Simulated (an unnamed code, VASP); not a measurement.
## ZnSn2: VASP beside the unnamed code

Wanted: the spread between two codes on one cell, functional and k mesh. The cell is generated by rule, not measured, and may not be a known phase. The cell is taken from a series of runs on this material, whose earlier steps may have relaxed, scaled, displaced or heated it; both programs get it as it stands.

Program: the unnamed code. Level of theory: plane waves, with VASP 6.6.1 beside it; PBEsol. Results are calculated unless marked as measured.

The structure was built from a prototype and need not be the compound's stable phase.

## Step 1: The starting structure

The structure is tetragonal, space group I4/mmm (No. 139). The conventional cell has a = 2.780 Å, b = 2.780 Å, c = 9.659 Å, α = 90.00°, β = 90.00°, γ = 90.00°. Sn has 4 Zn at 2.49 Å and 8 Sn at 2.64 to 2.78 Å nearest. Nearest to Zn lie 8 Sn at 2.49 Å and 4 Zn at 2.78 Å. Farther neighbours are not listed.

## Step 2: unnamed code: single point, PBEsol

The unnamed code runs on its default PAW (the set named soft_2) files.

With cell and atoms fixed, the geometry can't cause a difference; cores, projectors, grids and the points listed under the comparison can.

File input.yaml:

```yaml
crystal:
  lattice:
    - [-1.38999, 1.38999, 4.82949]
    - [1.38999, -1.38999, 4.82949]
    - [1.38999, 1.38999, -4.82949]
  atoms:
    - { symbol: Sn, position: [0.65863576, 0.65863576, 0.0] }
    - { symbol: Sn, position: [0.34136424, 0.34136424, 0.0] }
    - { symbol: Zn, position: [0.0, 0.0, 0.0] }
kpoints:
  mp_grid: { grid: [8, 8, 8] }
hamiltonian:
  xc: pbesol
scf:
  occupations: { method: gaussian, width: 0.1 }
output:
  forces: true
  stress: true
  eigenvalues: true
```

Launch:

```console
$ dft run input.yaml --threads 4 --pin off --max-ram 14336MiB --backend cpu --events-out ev --progress --plain --runs-dir out
```

Numbers of over 12 decimals in the logs are rounded to 6 here.

Output:

```text
basis.fft_grid_basis auto: the FFT boxes are laid along the combinations [[1, 0, 1], [0, 1, 1], [0, 0, 1]] of the cell's own vectors, 2.780, 2.780 and 5.214 Å long. The dense box has 20×20×36 points. Along the cell's own vectors, as sized, it would have 36×36×36, 3.24 times as many. Of the 16 symmetry operations that the crystal satisfies within crystal.symmetry.tolerance (time reversal apart; of a slab, those that k [...]
Engine: dft, x86_64-unknown-linux-gnu
Pseudopotentials: kind: paw
Pseudopotential: Sn, paw, valence charge 14, recommended cutoff 420 eV (normal), Sn.paw
Pseudopotential: Zn, paw, valence charge 12, recommended cutoff 420 eV (normal), Zn.paw
Functional definition: PBEsol
  exchange = pbesol_x
  correlation = pbesol_c
Crystal: 3 atoms, lattice volume = 37.324 Å³
Basis set: ecut = 420 eV, 749 PW (Γ), FFT grids on a1+a3, a2+a3, a3, exchange–correlation on 40×40×72 points (8 copies of the dense FFT grid, shifted against one another)
Bands: 24, of which v1, the nominal top of the filled ones, is band 20 counted from 1 (19 counted from 0)
Symmetry: 16 space group operations
Space group: I4/mmm (ITA 139), of the structure as read, at distance tolerance 3.3e-5 Å
k-points: 59 of 512
Non-local potential: Sn, projectors of the file, l = 0: 2, l = 1: 2, l = 2: 2, l = 3: 2
Non-local potential: Zn, projectors of the file, l = 0: 2, l = 1: 2, l = 2: 3, l = 3: 1
PAW form: soft (Blöchl's): semilocal exchange-correlation on the pseudo side does not see the compensation charge
PAW frozen core: Sn, regenerated for the run's functional, and the local potential with it (the file was generated under x = pbe(κ = 0.804, μ = 0.219515), c = pbe(β = 0.066725))
PAW frozen core: Zn, regenerated for the run's functional, and the local potential with it (the file was generated under x = pbe(κ = 0.804, μ = 0.219515), c = pbe(β = 0.066725))
PAW one-centre angular grid: Sn, 590 points (default); XC on 64 Gauss nodes
PAW one-centre angular grid: Zn, 590 points (default); XC on 64 Gauss nodes
Initial density: superposition of atomic densities (neutral atoms: chi_scale 0, normalization atom), corrected by the library's trained network
Initial wavefunctions: pseudopotential atomic-orbital guess
Functional: x = pbesol(κ = 0.804, μ = 0.123457), c = pbesol(β = 0.046)
SCF iter   1: F=—  HF=-15172.200282 eV  |F-HF|=—  |Δ(HF+E_count)|=         —  Δρ=1.05e-2  dr2=3.68e-2  ethr=1.77e-3  ⟨swp⟩=6.3  Hψ=6836  notcnv=0
preconditioner: auto → Kerker (q_TF=auto, 2.760 Å⁻¹)  [metal: Δε(μ)=0.060 eV  Ē_g=19.807 eV  σ=0.100 eV  W_gap=0.32  n_scr=12 (ndim 8)  ℏωp=38.4 eV  f_vac=0.000  D(μ)=0.79/eV (n_scr^D=2)]
SCF iter   2: F=—  HF=-15172.192446 eV  |F-HF|=—  |Δ(HF+E_count)|=   7.84e-3  Δρ=4.80e-3  dr2=7.66e-3  ethr=9.19e-5  ⟨swp⟩=2.0  Hψ=2578  notcnv=0  defer=15
SCF iter   3: F=—  HF=-15172.190053 eV  |F-HF|=—  |Δ(HF+E_count)|=   2.39e-3  Δρ=2.99e-3  dr2=4.84e-3  ethr=1.91e-5  ⟨swp⟩=2.0  Hψ=1827  notcnv=0  defer=15
SCF iter   4: F=—  HF=-15172.188605 eV  |F-HF|=—  |Δ(HF+E_count)|=   1.45e-3  Δρ=6.79e-4  dr2=3.26e-4  ethr=1.21e-5  ⟨swp⟩=2.1  Hψ=1832  notcnv=0  defer=15
SCF iter   5: F=—  HF=-15172.188587 eV  |F-HF|=—  |Δ(HF+E_count)|=   1.79e-5  Δρ=2.53e-4  dr2=1.63e-5  ethr=8.15e-7  ⟨swp⟩=2.0  Hψ=1913  notcnv=0  defer=15
SCF iter   6: F=—  HF=-15172.188582 eV  |F-HF|=—  |Δ(HF+E_count)|=   5.83e-6  Δρ=3.88e-5  dr2=3.65e-7  ethr=4.06e-8  ⟨swp⟩=2.3  Hψ=2157  notcnv=0  defer=15
SCF iter   7: F=—  HF=-15172.188582 eV  |F-HF|=—  |Δ(HF+E_count)|=   4.28e-7  Δρ=2.19e-5  dr2=1.22e-7  ethr=2.50e-10  ⟨swp⟩=8.3  Hψ=7608  notcnv=0
SCF iter   8: F=-15172.188582 eV  HF=-15172.188582 eV  |F-HF|=2.96e-9  |Δ(HF+E_count)|=   1.38e-8  Δρ=2.46e-6  dr2=1.92e-9  ethr=2.50e-10  ⟨swp⟩=5.1  Hψ=4776  notcnv=0
SCF 1 converged in 8 iterations: F = -15172.188582 eV  dr2 = 1.92e-9
  greatest PAW one-centre occupation: 0.993 electrons in one spin orbital (limit 2), on the Sn atom at site 1 (counted from 0), in its partial waves of l = 2
SCF converged after 8 iterations
Free energy (F): -15172.188582 eV
Harris-Foulkes:  -15172.188582 eV  (|F-HF|=2.96e-9)
Internal energy: -15172.184290 eV  (E = F + TS)
E sigma→0 (E₀):  -15172.186436 eV
Entropy (-TS):   -0.004292 eV (-1.431 meV/atom)
Fermi energy:    23.650533 eV
--- Per-component energies (eV) ---
  E_band       = 326.846372
  E_kinetic    = 545.733300
  E_local      = -1883.795749  (includes V_loc(G=0)·N_el)
  E_nonlocal   = 552.744222
  E_hartree    = 1239.169211
  E_xc         = -914.594127
  E_vxc        = -272.722577  (∫ρ·V_xc dr)
  E_paw        = -9915.125701  (= ΣΔE_a)
  E_vpaw       = -1093.450528  (= ΣTr[D̂ρ^β])
  E_aug_tail   = -0.000348  (compensation charges beyond the density's cutoff)
  E_ewald      = -4797.682134
  E_core_change = 1.367034  (= ΣΔE_core)
  E_smearing   = -0.004292  (= −TS)
  E_closure    = -0.000000  (closes the sum)
  Σ components = -15172.188582   (vs F -15172.188582, Δ=0.00e0)
--- Forces (eV/Å), atoms counted from 1 ---
  atom   1  Sn    -0.00000000    -0.00000000    -2.71035932
  atom   2  Sn    -0.00000000     0.00000000     2.71035932
  atom   3  Zn    -0.00000000     0.00000000     0.00000000
  max |Σ_I F_I| component: 8.88e-16 eV/Å
--- Stress (GPa, compression-positive) ---
      144.594558       0.000000       0.000000
        0.000000     144.594558       0.000000
        0.000000       0.000000     156.172483
  P = ⅓ Tr σ = 148.4539 GPa (1484.539 kbar)
--- Band table (eV; the first three rows and the last of 59) ---
  k-point 0: bands = [... 16 lower, 14.5168, 15.2093, 27.4449, 27.4449, 28.3736, 28.3736, 30.9841, 32.0615]
  k-point 1: bands = [... 16 lower, 15.1710, 15.5763, 24.6907, 24.8488, 25.6907, 25.9872, 34.1473, 34.4169]
  k-point 2: bands = [... 16 lower, 17.1735, 17.2597, 21.4688, 22.0059, 22.4470, 23.4597, 30.7777, 33.6069]
  k-point 58: bands = [... 16 lower, 14.5181, 20.5422, 25.3666, 25.3666, 25.8459, 30.7155, 32.0226, 33.2785]
```

Wall time 0.64 s (4 threads of Intel Xeon 6975P-C (Granite Rapids), shared host); peak memory 0.4 GiB.

Reading the cycles: dr2 is the Hartree energy of the density residual (eV), the measure of convergence; HF is the Harris–Foulkes estimate of the energy, which meets the free energy F at convergence.

The run ends at a pressure of 148.45 GPa, with forces up to 2.7 eV/Å.

## Step 3: VASP: single point, PBEsol

The same cell, functional, mesh and smearing now go to VASP, with its own data sets.

Lines of VASP's logs that name or quote its potential files are left out.

File INCAR:

```
SYSTEM = ZnSn2
PREC = Accurate
ENCUT = 500
EDIFF = 1E-06
NELM = 120
ISMEAR = 0
SIGMA = 0.1
LREAL = .FALSE.
ALGO = Normal
GGA = PS
NBANDS = 26
LORBIT = 11
LWAVE = .FALSE.
LCHARG = .FALSE.
ISIF = 2
LASPH = .TRUE.
GGA_COMPAT = .FALSE.
```

File POSCAR:

```
ZnSn2
1.0
   -1.3899900000      1.3899900000      4.8294900000
    1.3899900000     -1.3899900000      4.8294900000
    1.3899900000      1.3899900000     -4.8294900000
Sn Zn
2 1
Direct
    0.6586357600      0.6586357600      0.0000000000
    0.3413642400      0.3413642400      0.0000000000
    0.0000000000      0.0000000000      0.0000000000
```

File KPOINTS:

```
Automatic mesh
0
Gamma
8 8 8
0 0 0
```

PAW data sets: Sn_d and Zn (PBE family, release 64).

Launch:

```console
$ mpirun -np 1 vasp_std
```

Output:

```text
[banner, memory and clock lines left out]
running    1 mpi-ranks, on    1 nodes
 distrk:  each k-point on    1 cores,    1 groups
 distr:  one band on    1 cores,    1 groups

 POSCAR found type information on POSCAR SnZn
 POSCAR found :  2 types and       3 ions
|                                                                             |
|               ----> ADVICE to this user running VASP <----                  |
|                                                                             |
|     You enforced a specific xc type in the INCAR file but a different       |
|     [... a line on the potential file left out ...]
|     I HOPE YOU KNOW WHAT YOU ARE DOING!                                     |
|                                                                             |

 LDA part: xc-table for (Slater+PW92), standard interpolation
 POSCAR, INCAR and KPOINTS ok, starting setup
 FFT: planning ... GRIDC
 FFT: planning ... GRID_SOFT
 FFT: planning ... GRID
 WAVECAR not read
 entering main loop
       N       E                     dE             d eps       ncg     rms          rms(c)
DAV:   1     0.302155076834E+03    0.30216E+03   -0.20099E+04  3348   0.292E+03
DAV:   2     0.257537027849E+02   -0.27640E+03   -0.27158E+03  3086   0.496E+02
DAV:   3    -0.192263560934E+01   -0.27676E+02   -0.27427E+02  3272   0.156E+02
DAV:   4    -0.262101964618E+01   -0.69838E+00   -0.69697E+00  3594   0.268E+01
DAV:   5    -0.263837314458E+01   -0.17353E-01   -0.17351E-01  4246   0.389E+00    0.114E+01
DAV:   6    -0.196979714889E+01    0.66858E+00   -0.31491E+00  3732   0.366E+01    0.821E+00
DAV:   7    -0.183392457760E+01    0.13587E+00   -0.46405E-01  3650   0.137E+01    0.391E+00
DAV:   8    -0.178372857456E+01    0.50196E-01   -0.67490E-02  4522   0.317E+00    0.314E-01
DAV:   9    -0.178271115099E+01    0.10174E-02   -0.57756E-03  4382   0.137E+00    0.166E-01
DAV:  10    -0.178246287843E+01    0.24827E-03   -0.13990E-03  4600   0.575E-01    0.260E-02
DAV:  11    -0.178245697626E+01    0.59022E-05   -0.13639E-04  4010   0.221E-01    0.171E-02
DAV:  12    -0.178245461596E+01    0.23603E-05   -0.14504E-05  4020   0.851E-02    0.316E-03
DAV:  13    -0.178245437821E+01    0.23775E-06   -0.12640E-06  2354   0.157E-02
   1 F= -.17824544E+01 E0= -.17802686E+01  d E =-.437157E-02
```

OUTCAR, selected parts (step 3):

```text
ion  position               nearest neighbor table
   1  0.659  0.659  0.000-   3 2.49   3 2.49   3 2.49   3 2.49   2 2.64   2 2.64   2 2.64   2 2.64
                             2 3.06   3 3.30
   2  0.341  0.341  0.000-   3 2.49   3 2.49   3 2.49   3 2.49   1 2.64   1 2.64   1 2.64   1 2.64
                             1 3.06   3 3.30
   3  0.000  0.000  0.000-   1 2.49   1 2.49   1 2.49   2 2.49   1 2.49   2 2.49   2 2.49   2 2.49
                             1 3.30   2 3.30

  LATTYP: Found a body centered tetragonal cell.
 ALAT       =     2.7799800000
 C/A-ratio  =     3.4744782337

 Subroutine GETGRP returns: Found 16 space group operations
 (whereof 16 operations were pure point group operations)

The static configuration has the point symmetry D_4h.

 Found     59 irreducible k-points:

   k-points           NKPTS =     59   k-points in BZ     NKDIM =     59   number of bands    NBANDS=     26

   dimension x,y,z NGX =    40 NGY =   40 NGZ =   40
   dimension x,y,z NGXF=    80 NGYF=   80 NGZF=   80

   ENCUT  =  500.0 eV  36.75 Ry    6.06 a.u.   9.51  9.51  9.51*2*pi/ulx,y,z

   NELECT =      40.0000    total number of electrons

 k-points in reciprocal lattice and weights: Automatic mesh
   0.00000000  0.00000000  0.00000000       0.002
   0.12500000  0.00000000 -0.00000000       0.016
   0.25000000  0.00000000 -0.00000000       0.016
   0.37500000  0.00000000 -0.00000000       0.016
   0.50000000  0.00000000 -0.00000000       0.008
   0.12500000  0.12500000 -0.00000000       0.016
   0.25000000  0.12500000 -0.00000000       0.031
   0.37500000  0.12500000 -0.00000000       0.031
   0.50000000  0.12500000 -0.00000000       0.031
[...]
-0.37500000 -0.37500000  0.37500000       0.004
   0.50000000  0.50000000  0.50000000       0.002

 average (electrostatic) potential at core
       1 -91.3262       2 -91.3262       3 -24.9954

 E-fermi :  16.4800

 k-point     1 :       0.0000    0.0000    0.0000
  band No.  band energies     occupation
    ...
     14       6.4263      2.00000
     15       7.0459      2.00000
     16       7.0459      2.00000
     17       7.3207      2.00000
     18       8.0203      2.00000
     19      20.2648      0.00000
     20      20.2648      0.00000
     21      21.2298      0.00000
     22      21.2298      0.00000
     23      23.8412      0.00000
    ...

 k-point     2 :       0.1250    0.0000   -0.0000
  band No.  band energies     occupation
    ...
     14       6.4854      2.00000
     15       7.0710      2.00000
     16       7.2731      2.00000
     17       7.3839      2.00000
     18       8.5515      2.00000
     19      17.0990      0.00000
     20      18.5573      0.00000
     21      20.4213      0.00000
     22      21.9162      0.00000
     23      24.3633      0.00000
    ...

 k-point     3 :       0.2500    0.0000   -0.0000
  band No.  band energies     occupation
    ...
     16       7.1590      2.00000
     17       7.5532      2.00000
     18      10.2911      2.00000
     19      12.9088      2.00000
     20      15.1338      2.00000
     21      21.2486      0.00000
     22      23.5168      0.00000
     23      24.5893      0.00000
     24      24.7595      0.00000
     25      25.4623      0.00000
    ...

  Total       33.8504539     33.8504539     36.5625484      0.0000000      0.0000000      0.0000000
  in kB     1453.0831445   1453.0831445   1569.5039983      0.0000000      0.0000000      0.0000000
  external PRESSURE =    1491.8900958 kB  Pullay stress =       0.0000000 kB

  energy-cutoff  :      500.00
  volume of cell :       37.32
      direct lattice vectors                 reciprocal lattice vectors
    -1.389990000  1.389990000  4.829490000     0.000000000  0.359714818  0.103530601
     1.389990000 -1.389990000  4.829490000     0.359714818  0.000000000  0.103530601
     1.389990000  1.389990000 -4.829490000     0.359714818  0.359714818  0.000000000

 POSITION                                       TOTAL-FORCE (eV/Angst)
 -----------------------------------------------------------------------------------
      0.00000      0.00000      6.36175         0.000000      0.000000     -2.688246
      0.00000      0.00000      3.29723         0.000000      0.000000      2.688246
      0.00000      0.00000      0.00000        -0.000000     -0.000000     -0.000000
 -----------------------------------------------------------------------------------
    total drift:                                0.000000     -0.000000     -0.000000

  FREE ENERGIE OF THE ION-ELECTRON SYSTEM (eV)
  ---------------------------------------------------
  free  energy   TOTEN  =        -1.7824543782 eV

  energy  without entropy=       -1.7780828037  energy(sigma->0) =       -1.78026859

 total charge
# of ion       s       p       d       tot
------------------------------------------
    1        1.292   1.627  10.305  13.224
    2        1.292   1.627  10.305  13.224
    3        0.773   0.841   9.846  11.460
--------------------------------------------------
tot          3.357   4.095  30.456  37.908

[... 3 further parts left out ...]
```

The run ends at a pressure of 149.19 GPa, with forces up to 2.7 eV/Å.

## Step 4: Comparison

Known differences besides the potentials themselves: the cutoff is 420 eV in the unnamed code and 500 eV in VASP; the unnamed code makes its cores anew for this functional, VASP keeps those of its PBE data sets. Total energies have different zeros and are not compared.

Compared:

| quantity | unnamed code | VASP | difference |
| --- | --- | --- | --- |
| pressure (GPa) | 148.45 | 149.19 | -0.74 |

Forces (eV/Å; atoms numbered as in POSCAR):

| atom | unnamed code x, y, z | VASP x, y, z |
| --- | --- | --- |
| Sn1 | 0.000, 0.000, -2.710 | 0.000, 0.000, -2.688 |
| Sn2 | 0.000, 0.000, 2.710 | 0.000, 0.000, 2.688 |
| Zn3 | 0.000, 0.000, 0.000 | 0.000, 0.000, 0.000 |

The forces differ by 10 meV/Å r.m.s., which is 0.8 % of the r.m.s. force of 1.267 eV/Å (both taken over all components).

## Step 5: Results

```
r.m.s. force difference (single point, PBEsol) : 0.82 % of the r.m.s. force
difference in pressure (single point, PBEsol)  : -0.74 GPa
```

In words: The difference in pressure is -0.74 GPa (single point, PBEsol), within the 1 GPa picked in this series as the mark of a large difference. How closely two codes agree says nothing of how well the functional describes the real material.

[Lines on the potential files, build, host, timing and source positions are cut from VASP's logs without a mark.]

[Logs are printed without paths, hosts, clocks, repeated set-up lines and the standing remarks that a program may print on its own settings, such as how far it seeks lower states.]

[Hosts, paths, dates, database ids (printed as entryN), source tags and the programs' standing remarks are cut or masked in the printed files.]

[VASP runs that did not converge can be left out without a line of their own.]
